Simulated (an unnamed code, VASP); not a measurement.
# Cross-check of AgSb2 between VASP and the unnamed code, part 2 of 2

Wanted: the spread between two codes on one cell, functional and k mesh. The cell is generated by rule, not measured, and may not be a known phase. The cell is taken from a series of runs on this material, whose earlier steps may have relaxed, scaled, displaced or heated it; both programs get it as it stands.

VASP 6.6.1 and the unnamed code.

So far: Set-up; VASP: relaxation of cell and atoms, PBE.

The structure was built from a prototype and need not be the compound's stable phase.

## 3. The unnamed code: relaxation of cell and atoms, PBE

Level of this step: the unnamed code beside VASP: Kohn-Sham DFT, plane waves, PBE (unnamed code).

The unnamed code runs on its default PAW (the set named soft_2) files.

The same cell, functional, mesh and smearing now go to the unnamed code, which takes its cutoff from its data sets.

input.yaml reads:

```yaml
crystal:
  lattice:
    - [0.0, 3.3831493662, 3.3831493662]
    - [3.3831493662, 0.0, 3.3831493662]
    - [3.3831493662, 3.3831493662, 0.0]
  atoms:
    - { symbol: Sb, position: [0.25, 0.25, 0.25] }
    - { symbol: Sb, position: [0.75, 0.75, 0.75] }
    - { symbol: Ag, position: [0.0, 0.0, 0.0] }
kpoints:
  mp_grid: { grid: [12, 12, 12] }
hamiltonian:
  xc: pbe
scf:
  occupations: { method: methfessel_paxton, width: 0.2 }
output:
  forces: true
  stress: true
  eigenvalues: true
  write_density: true
  write_potential: true
  elf: true
  volumetric_format: npy
relax:
  adjacent_minimum: "off"
  f_tol: 0.001
  max_steps: 60
  cell: { stress_tol: 0.01 }
```

On the command line:

```
dft run input.yaml --threads 8 --pin off --max-ram 14336MiB --backend cpu --events-out ev --progress --plain --runs-dir out
```

Numbers of over 12 decimals in the logs are rounded to 6 here.

The log of the run:

```text
Engine: dft, aarch64-unknown-linux-gnu
Pseudopotentials: kind: paw
Pseudopotential: Sb, paw, valence charge 15, recommended cutoff 420 eV (normal), Sb.paw
Pseudopotential: Ag, paw, valence charge 19, recommended cutoff 420 eV (normal), Ag.paw
Functional definition: PBE
  parameter kappa = 0.804
  parameter beta = 0.066725
  exchange = pbe_x(kappa = kappa, mu = beta*pi^2/3)
  correlation = pbe_c(beta = beta)
Crystal: 3 atoms, lattice volume = 77.445 Å³
Basis set: ecut = 420 eV, 1459 PW (Γ), exchange–correlation on 64×64×64 points (8 copies of the dense FFT grid, shifted against one another)
Bands: 30, of which v1, the nominal top of the filled ones, is band 25 counted from 1 (24 counted from 0)
Symmetry: 48 space group operations
Space group: Fm-3m (ITA 225), of the structure as read, at distance tolerance 4.3e-5 Å
k-points: 72 of 1728
Non-local potential: Sb, projectors of the file, l = 0: 2, l = 1: 2, l = 2: 2, l = 3: 2
Non-local potential: Ag, projectors of the file, l = 0: 3, l = 1: 2, l = 2: 2, l = 3: 1
PAW form: soft (Blöchl's): semilocal exchange-correlation on the pseudo side does not see the compensation charge
PAW one-centre angular grid: Sb, 590 points (default); XC on 64 Gauss nodes
PAW one-centre angular grid: Ag, 590 points (default); XC on 64 Gauss nodes
Initial density: superposition of atomic densities (neutral atoms: chi_scale 0, normalization atom), corrected by the library's trained network
Initial wavefunctions: pseudopotential atomic-orbital guess
Functional: x = pbe(κ = 0.804, μ = 0.219515), c = pbe(β = 0.066725)
SCF iter   1: F=—  HF=-20559.075439 eV  |F-HF|=—  |Δ(HF+E_count)|=         —  Δρ=2.20e-3  dr2=4.42e-3  ethr=1.77e-3  ⟨swp⟩=6.0  Hψ=8723  notcnv=0
preconditioner: auto → LDOS  [metal: Δε(μ)=0.019 eV  Ē_g=8.779 eV  σ=0.200 eV  W_gap=0.08  n_scr=14 (ndim 8)  ℏωp=19.3 eV  f_vac=0.043  D(μ)=1.41/eV (n_scr^D=8)  β→1.0]
SCF iter   2: F=—  HF=-20559.074851 eV  |F-HF|=—  |Δ(HF+E_count)|=   5.88e-4  S|Δr|=    0.00e0  Δρ=1.06e-3  dr2=5.50e-4  ethr=9.02e-6  ⟨swp⟩=2.0  Hψ=4425  notcnv=0
SCF iter   3: F=—  HF=-20559.074720 eV  |F-HF|=—  |Δ(HF+E_count)|=   1.31e-4  S|Δr|=    0.00e0  Δρ=3.32e-4  dr2=6.96e-5  ethr=1.12e-6  ⟨swp⟩=2.0  Hψ=3865  notcnv=0
SCF iter   4: F=—  HF=-20559.074699 eV  |F-HF|=—  |Δ(HF+E_count)|=   2.04e-5  S|Δr|=    0.00e0  Δρ=5.30e-5  dr2=2.18e-6  ethr=1.42e-7  ⟨swp⟩=2.0  Hψ=3726  notcnv=0
SCF iter   5: F=-20559.074699 eV  HF=-20559.074699 eV  |F-HF|=3.94e-8  |Δ(HF+E_count)|=   1.64e-7  S|Δr|=    0.00e0  Δρ=9.26e-6  dr2=6.12e-8  ethr=2.04e-10  ⟨swp⟩=9.9  Hψ=16866  notcnv=0
SCF 1 converged in 5 iterations: F = -20559.074699 eV  dr2 = 6.12e-8
  greatest PAW one-centre occupation: 1.000 electrons in one spin orbital (limit 2), on the Ag atom at site 2 (counted from 0), in its partial waves of l = 0
relax step   1: F+E_penalty+E_count = -20559.07469927 eV  Δ(F+E_penalty+E_count) = +0.000e0 eV  max|allowed force component| = 4.578e-18 eV/Å  Δτ_max = 0.0000 Å  P = +3.599 GPa  Ω = 77.445 Å³  (5 SCF iters, dr2 threshold 1.00e-7 eV, accepted)
[...]
relax step   5: F+E_penalty+E_count = -20559.11840109 eV  Δ(F+E_penalty+E_count) = -8.963e-4 eV  max|allowed force component| = 9.252e-18 eV/Å  Δτ_max = 0.0000 Å  P = -0.020 GPa  Ω = 81.565 Å³  stress off target by 1.99e-2 GPa  SCF on the basis re-selected at this cell (its energy is not comparable with the rows above)  (6 SCF iters)
[...]
relax step   6: F+E_penalty+E_count = -20559.11840881 eV  Δ(F+E_penalty+E_count) = -7.723e-6 eV  max|allowed force component| = 9.541e-18 eV/Å  Δτ_max = 0.0000 Å  P = -0.001 GPa  Ω = 81.540 Å³  energy of the carried Pulay correction = +6.083e-6 eV  (4 SCF iters, dr2 threshold 9.87e-10 eV, accepted)
[...]
relax step   7: F+E_penalty+E_count = -20559.11840881 eV  Δ(F+E_penalty+E_count) = -2.765e-10 eV  max|allowed force component| = 1.234e-17 eV/Å  Δτ_max = 0.0000 Å  P = -0.001 GPa  Ω = 81.540 Å³  stress off target by 5.57e-4 GPa  SCF on the basis re-selected at this cell (its energy is not comparable with the rows above)  (5 SCF iters)
basis re-selected at this cell: Δ(F+E_penalty+E_count) = -2.765e-10 eV, ΔP = -0.000 GPa vs the last step (what re-selecting the basis moved, of the pressure what is left beyond the Pulay correction that the steps carried, after the strain that the cell walked since its last selection, with what the two solves' SCF thresholds leave and, on support functions, any second-order correction that the steps lacked; it is no  [...]
SCF converged after 5 iterations
Stability not checked: this state was not tested for a lower state beside it, because cold or Methfessel-Paxton smearing, or corrected tetrahedra, fill the levels in a way that the test cannot read (fill_not_monotonic; see scf.lower_state_search)
Free energy (F): -20559.118409 eV
Harris-Foulkes:  -20559.118409 eV  (|F-HF|=3.64e-12)
Internal energy: -20559.117450 eV  (E = F + TS)
E sigma→0 (E₀):  -20559.118169 eV
Entropy (-TS):   -0.000959 eV (-0.320 meV/atom)
Fermi energy:    10.929223 eV
--- Per-component energies (eV) ---
  E_band       = -676.440906
  E_kinetic    = 938.703454
  E_local      = -6266.045618  (includes V_loc(G=0)·N_el)
  E_nonlocal   = 802.501621
  E_hartree    = 2835.569086
  E_xc         = -461.146828
  E_vxc        = -426.480057  (∫ρ·V_xc dr)
  E_paw        = -13050.374345  (= ΣΔE_a)
  E_vpaw       = -1396.258825  (= ΣTr[D̂ρ^β])
  E_aug_tail   = 0.000310  (compensation charges beyond the density's cutoff)
  E_ewald      = -5358.325130
  E_smearing   = -0.000959  (= −TS)
  E_closure    = -0.000000  (closes the sum)
  Σ components = -20559.118409   (vs F -20559.118409, Δ=0.00e0)
--- Forces (eV/Å), atoms counted from 1 ---
  atom   1  Sb    -0.00000000     0.00000000    -0.00000000
  atom   2  Sb     0.00000000     0.00000000    -0.00000000
  atom   3  Ag    -0.00000000     0.00000000     0.00000000
  max |Σ_I F_I| component: 1.73e-17 eV/Å
--- Stress (GPa, compression-positive) ---
       -0.000557      -0.000000      -0.000000
        0.000000      -0.000557      -0.000000
       -0.000000       0.000000      -0.000557
  P = ⅓ Tr σ = -0.0006 GPa (-0.006 kbar)
--- Band table (eV; the first three rows and the last of 72) ---
  k-point 0: bands = [... 21 lower, 10.2740, 10.2740, 10.2740, 11.9015, 11.9015, 11.9015, 14.0862, 14.0862, ... 1 higher]
  k-point 1: bands = [... 21 lower, 9.9414, 10.1927, 10.1927, 11.7160, 11.8212, 11.8212, 14.0059, 14.2169, ... 1 higher]
  k-point 2: bands = [... 21 lower, 9.2809, 9.9881, 9.9881, 11.3417, 11.6032, 11.6032, 14.1108, 14.6145, ... 1 higher]
  k-point 71: bands = [... 21 lower, 6.2322, 7.2446, 10.3129, 10.3129, 14.0186, 14.1751, 14.7756, 15.0590, ... 1 higher]
--- Relaxed structure (5 steps of the walk, 5 accepted, 2 SCFs on fresh bases) ---
  F+E_penalty+E_count = -20559.11840881 eV   max|allowed force component| = 1.234e-17 eV/Å   (the final SCF, on the basis selected at the relaxed cell)
  cell:  # Å, volume = 81.5396 Å³
    - [0, 3.441751, 3.441751]
    - [3.441751, 0, 3.441751]
    - [3.441751, 3.441751, 0]
  atoms:
    - { symbol: Sb, position: [0.25, 0.25, 0.25] }
    - { symbol: Sb, position: [0.75, 0.75, 0.75] }
    - { symbol: Ag, position: [0, 0, 0] }
```

The job ended after 9.6 s (8 threads of Arm Neoverse V2, shared host; peak memory 0.57 GiB).

## 4. Side by side

Known differences besides the potentials themselves: the data sets hold 49 valence electrons in the unnamed code (on its default PAW (the set named soft_2) files) and 21 in VASP; the cutoff is 420 eV in the unnamed code and 600 eV in VASP; the unnamed code adds a Pulay correction to the stress that steers its cell, VASP none. Total energies have different zeros and are not compared.

Both answers:

| quantity | unnamed code | VASP | difference |
| --- | --- | --- | --- |
| volume (Å³) | 81.54 | 81.37 | +0.21 % |
| edge a after relaxation, in the typed setting (Å) | 4.867 | 4.864 | +0.07 % |

## 5. What came out

- difference in volume (relaxation of cell and atoms, PBE): 0.21 %

In words: The difference in volume is 0.21 % (relaxation of cell and atoms, PBE), within the 1.2 % picked in this series as the mark of a large difference, as far as the stopping tolerances let one tell. The data sets hold unlike numbers of valence electrons (49 in the unnamed code and 21 in VASP), so part of the differences may come from the potentials. How closely two codes agree says nothing of how well the functional describes the real material.

[Lines on the potential files, build, host, timing and source positions are cut from VASP's logs without a mark.]

[Logs are printed without paths, hosts, clocks, repeated set-up lines and the standing remarks that a program may print on its own settings, such as how far it seeks lower states.]

[Hosts, paths, dates, database ids (printed as entryN), source tags and the programs' standing remarks are cut or masked in the printed files.]

[VASP runs that did not converge can be left out without a line of their own.]
